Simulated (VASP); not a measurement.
# Ba8Hf5Zr3O24 (P1) in VASP: a series of runs

Aim: see how the results for Ba8Hf5Zr3O24 move with the level of theory and the settings. Levels: PBEsol, HSE06. Tasks: single point, relaxation of volume and atoms at fixed shape.

Everything below comes from runs of VASP 6.6.1. Logs are shortened: lines on timing, memory, paths and dates and some standing lists are left out, and cuts for length are marked.

## (1) The cell of the first run

The typed cell holds 40 atoms: a = 8.332 Å, b = 8.332 Å, c = 8.332 Å, α = 90.00°, β = 90.00°, γ = 90.00°.

## (2) Single point, PBEsol

File INCAR:

```
SYSTEM = Ba8Hf5Zr3O24
PREC = Accurate
ENCUT = 700
EDIFF = 1E-6
ISMEAR = -1
SIGMA = 0.05
LREAL = Auto
LASPH = .TRUE.
NELM = 120
ALGO = Normal
ISIF = 2
LWAVE = .FALSE.
LCHARG = .TRUE.
GGA = PS
LELF = .TRUE.
LVHAR = .TRUE.
ISYM = -1
NBANDS = 181
GGA_COMPAT = .FALSE.
```

File KPOINTS:

```
explicit points
1
Reciprocal
  0.25000000   0.25000000   0.25000000 1
```

File POSCAR:

```
Ba8Hf5Zr3O24
1.0
    8.3318074114      0.0000000000      0.0000000000
    0.0000000000      8.3318074114      0.0000000000
    0.0000000000      0.0000000000      8.3318074114
Ba Hf Zr O
8 5 3 24
Direct
    0.0001830000      0.9998130000      0.9998770000
    0.0004880000      0.0002350000      0.5000790000
    0.0002490000      0.4993770000      0.9996390000
    0.0001240000      0.4988760000      0.5001020000
    0.5007510000      0.9999280000      0.9997480000
    0.5004490000      0.9999940000      0.5002290000
    0.5004220000      0.4992270000      0.9998300000
    0.5005480000      0.4990360000      0.4998910000
    0.2503310000      0.2496330000      0.2499150000
    0.2503070000      0.2496320000      0.7499940000
    0.7503210000      0.2496130000      0.2498930000
    0.7502410000      0.2496130000      0.7499330000
    0.7503370000      0.7496380000      0.7499240000
    0.2502260000      0.7496340000      0.2499940000
    0.2503290000      0.7496240000      0.7499450000
    0.7502310000      0.7496410000      0.2499880000
    0.2483100000      0.2463020000      0.9999520000
    0.2516600000      0.2531750000      0.5000630000
    0.2531680000      0.7532570000      0.9998690000
    0.2470050000      0.7462100000      0.5000230000
    0.7516760000      0.2525850000      0.9999660000
    0.7482500000      0.2470250000      0.5001140000
    0.7471560000      0.7469270000      0.9991010000
    0.7530700000      0.7526460000      0.5008090000
    0.0001160000      0.2516170000      0.2519360000
    0.0000540000      0.2481600000      0.7481210000
    0.0001380000      0.7478950000      0.2465010000
    0.9993420000      0.7513640000      0.7530220000
    0.5001920000      0.2480110000      0.2484590000
    0.5002070000      0.2512640000      0.7515540000
    0.5002920000      0.7517320000      0.2526970000
    0.5010150000      0.7482500000      0.7469420000
    0.2483250000      0.0007100000      0.2534930000
    0.2514360000      0.0006530000      0.7464790000
    0.2519390000      0.4987030000      0.2468000000
    0.2487020000      0.4987270000      0.7534930000
    0.7517380000      0.0006880000      0.2471880000
    0.7485800000      0.9999130000      0.7529250000
    0.7484330000      0.4987680000      0.2529830000
    0.7515120000      0.4995140000      0.7474410000
```

Potentials or basis: VASP PAW PBE potentials, release 64 (Ba_sv, Hf_pv, Zr_sv, O).

Started as:

```sh
$ cat potpaw_PBE.64/Ba_sv/POTCAR potpaw_PBE.64/Hf_pv/POTCAR potpaw_PBE.64/Zr_sv/POTCAR potpaw_PBE.64/O/POTCAR > POTCAR
$ mpirun -np 1 vasp_std > vasp.out
```

OUTCAR:

```text
SYSTEM = Ba8Hf5Zr3O24
   PREC = Accurate
   ENCUT = 700
   EDIFF = 1E-6
   ISMEAR = -1
   LREAL = Auto
   LASPH = .TRUE.
   NELM = 120
   ISIF = 2
   GGA = PS
   ISYM = -1

 ion  position               nearest neighbor table
   1  0.000  1.000  1.000-  17 2.91  28 2.92  37 2.92  27 2.94  38 2.94  19 2.94  26 2.95  21 2.95
                            33 2.96  25 2.97  34 2.97  23 2.98  11 3.61  12 3.61  10 3.61  13 3.61
   2  0.000  0.000  0.500-  33 2.91  24 2.92  26 2.92  34 2.93  22 2.94  25 2.94  20 2.95  37 2.96
                            28 2.96  18 2.97  38 2.97  27 2.98  10 3.60   9 3.60  12 3.61  11 3.61
   3  0.000  0.499  1.000-  36 2.91  21 2.92  27 2.92  28 2.94  35 2.94  25 2.95  23 2.95  40 2.95
                            17 2.95  26 2.96  39 2.98  19 2.99  10 3.61  12 3.61  13 3.61  11 3.61
   4  0.000  0.499  0.500-  20 2.91  25 2.92  40 2.92  18 2.93  26 2.94  39 2.94  24 2.95  36 2.96
                            27 2.96  22 2.97  35 2.98  28 2.98  12 3.60  11 3.60  10 3.60   9 3.61
   5  0.501  1.000  1.000-  19 2.91  38 2.91  29 2.93  37 2.94  17 2.94  23 2.94  30 2.94  31 2.95
                            34 2.96  21 2.97  32 2.97  33 2.98  12 3.60  11 3.60  13 3.61  10 3.61
   6  0.500  1.000  0.500-  22 2.92  34 2.92  31 2.92  32 2.94  33 2.94  29 2.94  24 2.95  38 2.95
                            18 2.96  30 2.96  37 2.97  20 2.99  12 3.60  10 3.61  11 3.61  13 3.61
   7  0.500  0.499  1.000-  23 2.91  35 2.92  30 2.92  21 2.93  36 2.93  29 2.94  39 2.95  19 2.95
                            32 2.96  40 2.97  17 2.98  31 2.98  12 3.60  10 3.61  11 3.61   9 3.61
   8  0.501  0.499  0.500-  18 2.91  39 2.92  32 2.92  40 2.94  30 2.94  22 2.94  31 2.95  20 2.95
                            35 2.96  29 2.96  36 2.98  24 2.98  12 3.60  11 3.60   9 3.61  10 3.61
   9  0.250  0.250  0.250-  33 2.07  35 2.08  29 2.08  17 2.08  18 2.08  25 2.08   2 3.60   8 3.61
                             4 3.61   7 3.61   1 3.61   6 3.61   3 3.61   5 3.61
  10  0.250  0.250  0.750-  34 2.07  36 2.08  30 2.08  18 2.08  17 2.08  26 2.09   2 3.60   4 3.60
                             3 3.61   6 3.61   7 3.61   8 3.61   1 3.61   5 3.61
  11  0.750  0.250  0.250-  37 2.07  39 2.08  25 2.08  21 2.08  29 2.08  22 2.08   8 3.60   4 3.60
                             5 3.60   7 3.61   1 3.61   2 3.61   6 3.61   3 3.61
  12  0.750  0.250  0.750-  38 2.08  26 2.08  22 2.08  40 2.08  30 2.08  21 2.08   4 3.60   5 3.60
                             6 3.60   8 3.60   7 3.60   3 3.61   2 3.61   1 3.61
  13  0.750  0.750  0.750-  28 2.07  24 2.08  23 2.08  32 2.08  40 2.08  38 2.09   5 3.61   3 3.61
                             6 3.61   1 3.61   7 3.61   4 3.61   8 3.61   2 3.61
  14  0.250  0.750  0.250-  20 2.08  31 2.08  27 2.08  19 2.08  35 2.09  33 2.09   1 3.61   2 3.61
                             3 3.61   7 3.61   8 3.61   6 3.61   4 3.61   5 3.61
  15  0.250  0.750  0.750-  19 2.08  20 2.08  32 2.09  36 2.09  28 2.09  34 2.09   3 3.61   6 3.61
                             1 3.61   2 3.61   7 3.61   5 3.61   4 3.61   8 3.61
  16  0.750  0.750  0.250-  27 2.08  31 2.08  24 2.09  39 2.09  23 2.09  37 2.09   5 3.61   8 3.61
                             1 3.61   6 3.61   7 3.61   3 3.61   4 3.61   2 3.61
  17  0.248  0.246  1.000-  10 2.08   9 2.08   1 2.91   5 2.94   3 2.95   7 2.98
  18  0.252  0.253  0.500-  10 2.08   9 2.08   8 2.91   4 2.93   6 2.96   2 2.97
  19  0.253  0.753  1.000-  15 2.08  14 2.08   5 2.91   1 2.94   7 2.95   3 2.99
  20  0.247  0.746  0.500-  15 2.08  14 2.08   4 2.91   2 2.95   8 2.95   6 2.99
  21  0.752  0.253  1.000-  11 2.08  12 2.08   3 2.92   7 2.93   1 2.95   5 2.97
  22  0.748  0.247  0.500-  12 2.08  11 2.08   6 2.92   2 2.94   8 2.94   4 2.97
[... 16 lines left out ...]
  39  0.748  0.499  0.253-  11 2.08  16 2.09   8 2.92   4 2.94   7 2.95   3 2.98
  40  0.752  0.500  0.747-  12 2.08  13 2.08   4 2.92   8 2.94   3 2.95   7 2.97

IMPORTANT INFORMATION: All symmetrisations will be switched off!
NOSYMM: (Re-)initialisation of all symmetry stuff for point group C_1.

----------------------------------------------------------------------------------------

                                     Primitive cell

  volume of cell :     578.3859

  direct lattice vectors                    reciprocal lattice vectors
     8.331807411  0.000000000  0.000000000     0.120021977  0.000000000  0.000000000
     0.000000000  8.331807411  0.000000000     0.000000000  0.120021977  0.000000000
     0.000000000  0.000000000  8.331807411     0.000000000  0.000000000  0.120021977

  length of vectors
     8.331807411  8.331807411  8.331807411     0.120021977  0.120021977  0.120021977

  position of ions in fractional coordinates (direct lattice)
     0.000183000  0.999813000  0.999877000
     0.000488000  0.000235000  0.500079000
     0.000249000  0.499377000  0.999639000
     0.000124000  0.498876000  0.500102000
     0.500751000  0.999928000  0.999748000
     0.500449000  0.999994000  0.500229000
[... 32 lines left out ...]
     0.748433000  0.498768000  0.252983000
     0.751512000  0.499514000  0.747441000

  ion indices of the primitive-cell ions
   primitive index   ion index
                 1           1
                 2           2
                 3           3
                 4           4
                 5           5
                 6           6
[... 32 lines left out ...]
                39          39
                40          40

----------------------------------------------------------------------------------------

 KPOINTS: explicit points

Read explicit list of k-points.

 Found      1 k-points:

 Following reciprocal coordinates:
            Coordinates               Weight
  0.250000  0.250000  0.250000      1.000000
   k-points           NKPTS =      1   k-points in BZ     NKDIM =      1   number of bands    NBANDS=    181
   number of dos      NEDOS =    301   number of ions     NIONS =     40
   total plane-waves  NPLWV = 373248
   dimension x,y,z NGX =    72 NGY =   72 NGZ =   72
   dimension x,y,z NGXF=   144 NGYF=  144 NGZF=  144
   ions per type =               8   5   3  24
   NGX,Y,Z   is equivalent  to a cutoff of  14.37, 14.37, 14.37 a.u.
   NGXF,Y,Z  is equivalent  to a cutoff of  28.73, 28.73, 28.73 a.u.
 SYSTEM =  Ba8Hf5Zr3O24
   PREC   = accura    normal or accurate (medium, high low for compatibility)
   ISTART =      0    job   : 0-new  1-cont  2-samecut
   ICHARG =      2    charge: 1-file 2-atom 10-const
   ISPIN  =      1    spin polarized calculation?
   LNONCOLLINEAR =      F non collinear calculations
   LSORBIT =      F    spin-orbit coupling
   LASPH  =      T    aspherical Exc in radial PAW
   ENCUT  =  700.0 eV  51.45 Ry    7.17 a.u.  17.97 17.97 17.97*2*pi/ulx,y,z
   NELM   =    120;   NELMIN=  2; NELMDL= -5     # of ELM steps
   EDIFF  = 0.1E-05   stopping-criterion for ELM
   LREAL  =      T    real-space projection
   EDIFFG = 0.1E-04   stopping-criterion for IOM
   NSW    =      0    number of steps for IOM
   IBRION =     -1    ionic relax: 0-MD 1-quasi-New 2-CG
   NFREE  =      0    steps in history (QN), initial steepest desc. (CG)
   ISIF   =      2    stress and relaxation
   ISYM   =     -1    0-nonsym 1-usesym 2-fastsym
   POTIM  = 0.5000    time-step for ionic-motion
   TEBEG  =    0.0;   TEEND  =   0.0 temperature during run
   PSTRESS=    0.0 pullay stress
   NELECT =     310.0000    total number of electrons
   NUPDOWN=      -1.0000    fix difference up-down
   EMIN   =  10.00;   EMAX   =-10.00  energy-range for DOS
   EFERMI =   0.00;   METHOD = LEGACY
   ISMEAR =    -1;   SIGMA  =   0.05  broadening in eV -4-tet -1-fermi 0-gaus
   EFERMI_NEDOS =   21; number of points for ismear=-14 and -15
   IALGO  =     38    algorithm
   IMIX   =      4    mixing-type and parameters
     AMIX     =   0.40;   BMIX     =  1.00
     AMIX_MAG =   1.60;   BMIX_MAG =  1.00
  volume/ion in A,a.u.               =      14.46        97.58
  Fermi-wavevector in a.u.,A,eV,Ry     =   1.329810  2.512976 24.060460  1.768394
  Thomas-Fermi vector in A             =   2.458944
   LORBIT       =      0    0 simple, 1 ext, 2 COOP (PROOUT), +10 PAW based schemes
   GGA     = PS    functional components
   LHFCALC =     F    Hartree Fock is set to
   AEXX    =    0.0000 exact exchange contribution
   IVDW    =     0    specifies the selected vdW correction
   LEPSILON=     F    determine dielectric tensor
   LRPA    =     F    only Hartree local field effects (RPA)
 non-spin polarized calculation
  energy-cutoff  :      700.00
  volume of cell :      578.39
 maximum number of plane-waves:     24282
 NGX is ok and might be reduce to    72
   NGX = 35   NGY = 35   NGZ = 35

 number of electron     310.0000015 magnetization

 Free energy of the ion-electron system (eV)
  ---------------------------------------------------
  ext. energy  EPLUGINS =         0.00000000
  ---------------------------------------------------
  free energy    TOTEN  =      -358.64581262 eV

  energy without entropy =     -358.64581262  energy(sigma->0) =     -358.64581262

 E-fermi :   4.0589     XC(G=0): -11.1117

 val. band max:        2.6972216437   @ k =   0.2500   0.2500   0.2500
 cond. band min:       6.8374433681   @ k =   0.2500   0.2500   0.2500
 fundamental gap:      4.1402217243
 Fermi energy:         4.0588874484

 k-point     1 :       0.2500    0.2500    0.2500
  band No.  band energies     occupation
      1     -43.9603      2.00000
      2     -43.9601      2.00000
      3     -43.9382      2.00000
      4     -25.9129      2.00000
      5     -25.9110      2.00000
      6     -25.9013      2.00000
[... 159 lines left out ...]
    166       8.3985      0.00000
    167       8.4409      0.00000
 [bands above 167 left out]

------------------------ aborting loop because EDIFF is reached ----------------------------------------

  FORCE on cell =-STRESS in cart. coord.  units (eV):
  Direction    XX          YY          ZZ          XY          YZ          ZX
  --------------------------------------------------------------------------------------
  -------------------------------------------------------------------------------------
  Total        0.2540423      0.2762711      0.1979307     -2.0785567     -2.0718064     -2.1135666
  in kB        0.7037184      0.7652942      0.5482845     -5.7577763     -5.7390775     -5.8547567
  external PRESSURE =       0.6724324 kB  Pullay stress =       0.0000000 kB

 VOLUME and BASIS-vectors are now :
 -----------------------------------------------------------------------------
  energy-cutoff  :      700.00
  volume of cell :      578.39
      direct lattice vectors                 reciprocal lattice vectors
     8.331807411  0.000000000  0.000000000     0.120021977  0.000000000  0.000000000
     0.000000000  8.331807411  0.000000000     0.000000000  0.120021977  0.000000000
     0.000000000  0.000000000  8.331807411     0.000000000  0.000000000  0.120021977

 POSITION                                       TOTAL-FORCE (eV/Angst)
 -----------------------------------------------------------------------------------
      0.00152      8.33025      8.33078        -0.003649      0.009049     -0.001051
      0.00407      0.00196      4.16656        -0.006391      0.003049      0.001126
      0.00207      4.16071      8.32880        -0.003564     -0.012034     -0.000696
      0.00103      4.15654      4.16675        -0.004808      0.000373      0.003337
      4.17216      8.33121      8.32971        -0.002193      0.008232     -0.001497
      4.16964      8.33176      4.16781         0.002398      0.007566      0.000614
[... 32 lines left out ...]
      6.23580      4.15564      2.10781         0.000774     -0.165881     -0.005478
      6.26145      4.16185      6.22753         0.004649     -0.002177     -0.000667
 -----------------------------------------------------------------------------------
    total drift:                               -0.010550      0.018159      0.003680

  FREE ENERGIE OF THE ION-ELECTRON SYSTEM (eV)
  ---------------------------------------------------
  free  energy   TOTEN  =      -358.6458126178 eV

  energy  without entropy=     -358.6458126178  energy(sigma->0) =     -358.64581262
```

Run time: 4.5 min. Hardware: 1 thread of AMD EPYC 9R45 (Zen 5), shared host; peak memory 0.78 GiB.

Results:

```yaml
Free_energy: -358.6458 eV
Pressure: 0.1 GPa
Largest_force: 0.166 eV/Å
Band_gap_on_the_k_mesh: 4.14 eV
```

Forces on the atoms (eV/Å):
```
Ba  -0.004  0.009 -0.001
Ba  -0.006  0.003  0.001
Ba  -0.004 -0.012 -0.001
Ba  -0.005  0.000  0.003
Ba  -0.002  0.008 -0.001
Ba   0.002  0.008  0.001
Ba   0.001 -0.008 -0.002
Ba   0.000 -0.002  0.004
Hf  -0.014  0.008  0.010
Hf  -0.016  0.006 -0.003
Hf  -0.014  0.013  0.012
Hf  -0.004  0.012  0.007
Hf  -0.015  0.007  0.004
Zr   0.002  0.002 -0.004
Zr  -0.005  0.001  0.000
Zr   0.005  0.001 -0.002
O    0.002  0.007  0.000
O    0.008 -0.009 -0.002
O    0.004 -0.001  0.001
O    0.000 -0.001 -0.001
O    0.005 -0.008 -0.006
O    0.007  0.000 -0.004
O    0.002 -0.001 -0.161
O    0.002 -0.004  0.161
O    0.005 -0.007 -0.009
O    0.002  0.004  0.006
O   -0.005 -0.002  0.008
O   -0.157 -0.005 -0.005
O    0.004  0.001 -0.005
O    0.005 -0.006  0.004
O   -0.003 -0.005  0.005
O    0.166 -0.004  0.002
O    0.000  0.161 -0.005
O    0.007  0.161  0.004
O    0.005 -0.164 -0.004
O    0.001 -0.165 -0.002
O    0.008  0.160  0.001
O    0.005 -0.001 -0.009
O    0.001 -0.166 -0.005
O    0.005 -0.002 -0.001
```

Levels at points of the mesh, in eV from the valence-band top:
```
           k point  band 151  band 152  band 153  band 154  band 155  band 156  band 157  band 158  band 159  band 160
(0.25, 0.25, 0.25)     -0.18     -0.08     -0.08     -0.07      0.00      4.14      4.17      4.22      4.55      4.55
```

Caveat: the PAW data sets were made with another functional, which shifts forces and pressure a little; spin-orbit coupling is left out, which moves the levels of the heavy elements; a shifted mesh leaves out Γ, where band edges can lie. A k mesh can miss the band edges.

(Part 1 of 2 ends here.)
